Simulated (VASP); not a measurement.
These are MS2 meta-GGA, VASP's PBE PAW potentials (set 64) (plane waves; VASP) values and carry that method's errors.

A VASP calculation is set up with these files.

**INCAR**
```
SYSTEM=MgSe
PREC=Accurate; ENCUT=520; LREAL=.FALSE.
LASPH=.TRUE.
EDIFF=1E-7; NELM=100; ALGO=Normal
LMAXMIX=4; LMIXTAU=.TRUE.
ISMEAR=0; SIGMA=0.05
METAGGA=MS2
ISIF=2
LWAVE=.FALSE.; LCHARG=.FALSE.
```

File POSCAR:
```
MgSe
1
    0.0000000000     2.6976540030     2.6976540030
    2.6976540030     0.0000000000     2.6976540030
    2.6976540030     2.6976540030     0.0000000000
Mg Se
1 1
Direct
  0.0000000000   0.0000000000   0.0000000000
  0.5000000000   0.5000000000   0.5000000000
```

**KPOINTS**
```
Automatic mesh
0
Gamma
8 8 8
0 0 0
```

POTCAR, in this order: Mg Se (PBE.64 set). Program: vasp_std.

What VASP printed:

File OSZICAR:
```
       N       E                     dE             d eps       ncg     rms          rms(c)
DAV:   1     0.111234349621E+02    0.11123E+02   -0.35204E+03   496   0.777E+02
DAV:   2    -0.169713757660E+02   -0.28095E+02   -0.26187E+02   600   0.105E+02
DAV:   3    -0.179653332163E+02   -0.99396E+00   -0.99396E+00   528   0.257E+01
DAV:   4    -0.179688754854E+02   -0.35423E-02   -0.35423E-02   760   0.163E+00
DAV:   5    -0.179688766449E+02   -0.11595E-05   -0.11595E-05   528   0.272E-02    0.467E+00
DAV:   6    -0.118598587664E+02    0.61090E+01   -0.15285E+00   464   0.159E+01    0.179E+00
DAV:   7    -0.117886438172E+02    0.71215E-01   -0.96094E-01   536   0.950E+00    0.159E+00
DAV:   8    -0.120792065922E+02   -0.29056E+00   -0.25416E-01   464   0.820E+00    0.109E+00
DAV:   9    -0.120651234983E+02    0.14083E-01   -0.37266E-01   464   0.679E+00    0.591E-01
DAV:  10    -0.121029074152E+02   -0.37784E-01   -0.12320E-01   464   0.495E+00    0.329E-01
DAV:  11    -0.121405540451E+02   -0.37647E-01   -0.39842E-02   480   0.313E+00    0.511E-01
DAV:  12    -0.121456818899E+02   -0.51278E-02   -0.83397E-03   496   0.118E+00    0.202E-01
DAV:  13    -0.121476178367E+02   -0.19359E-02   -0.64153E-04   512   0.309E-01    0.419E-02
DAV:  14    -0.121502431884E+02   -0.26254E-02   -0.31278E-03   472   0.581E-01    0.264E-02
DAV:  15    -0.121502448030E+02   -0.16146E-05   -0.53826E-05   616   0.629E-02    0.252E-02
DAV:  16    -0.121502405637E+02    0.42392E-05   -0.33942E-07   528   0.739E-03    0.275E-02
DAV:  17    -0.121502473915E+02   -0.68277E-05   -0.15500E-05   464   0.479E-02    0.905E-03
DAV:  18    -0.121502526698E+02   -0.52783E-05   -0.59154E-06   480   0.200E-02    0.639E-03
DAV:  19    -0.121502526720E+02   -0.22669E-08   -0.23085E-07   544   0.620E-03
   1 F= -.12150253E+02 E0= -.12150253E+02  d E =-.122713E-14
```

File OUTCAR:
```
------------------------ aborting loop because EDIFF is reached ----------------------------------------
  FORCE on cell =-STRESS in cart. coord.  units (eV):
  Direction    XX          YY          ZZ          XY          YZ          ZX
  --------------------------------------------------------------------------------------
  Total        0.5357823      0.5357823      0.5357823      0.0000000     -0.0000000     -0.0000000
  in kB       21.8630238     21.8630238     21.8630238      0.0000000     -0.0000000     -0.0000000
  external PRESSURE =      21.8630238 kB  Pullay stress =       0.0000000 kB
  volume of cell :       39.26
      direct lattice vectors                 reciprocal lattice vectors
     0.000000000  2.697654003  2.697654003    -0.185346230  0.185346230  0.185346230
     2.697654003  0.000000000  2.697654003     0.185346230 -0.185346230  0.185346230
     2.697654003  2.697654003  0.000000000     0.185346230  0.185346230 -0.185346230
 POSITION                                       TOTAL-FORCE (eV/Angst)
 -----------------------------------------------------------------------------------
      0.00000      0.00000      0.00000         0.000000     -0.000000      0.000000
      2.69765      2.69765      2.69765        -0.000000      0.000000     -0.000000
 -----------------------------------------------------------------------------------
    total drift:                                0.000000      0.000000      0.000000
  FREE ENERGIE OF THE ION-ELECTRON SYSTEM (eV)
  ---------------------------------------------------
  free  energy   TOTEN  =       -12.1502526720 eV

  energy  without entropy=      -12.1502526720  energy(sigma->0) =      -12.15025267
```
(Selected blocks of OUTCAR.)

The compound is MgSe in the rock salt structure. This cell is one point of a volume scan, at 0.97 of the reference volume.
